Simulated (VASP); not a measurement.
Input:

```xyz
2
Lattice="1.5663 0.9043 3.4416 -1.5663 0.9043 3.4416 0.0000 -1.8087 3.4416" Properties=species:S:1:pos:R:3 pbc="T T T"
O      0.0000     0.0000     9.7133
O      0.0000     0.0000     0.6114
```

The numbers are results of LDA (Ceperley-Alder, Perdew-Zunger), VASP's LDA PAW potentials (set 64) (plane waves; VASP 6.6.1), not measurements. Numerical set-up: 520 eV cut-off, 9×9×9 Γ-centred mesh, Gaussian smearing of 0.050 eV, potentials O.

The run has a spin-polarised start. Other spin orders were not tried in this run.

Q: What does the run give for the cell moment, energy per atom (σ→0)?

A: 
cell moment: 2.00 μB
energy per atom (σ→0): -5.298 eV/atom

Q: Give the moment on each site (PAW-sphere projection).

A: 
```tsv
site	moment (μB)
O1	0.81
O2	0.81
```

Total energies compare only between runs with the same potentials, cut-off and functional.

The structure comes from a computed database's O entry (R-3m); how it stands against other phases isn't given here. It was relaxed first, which changed the volume by -19 %. The start is the result of an earlier pass.
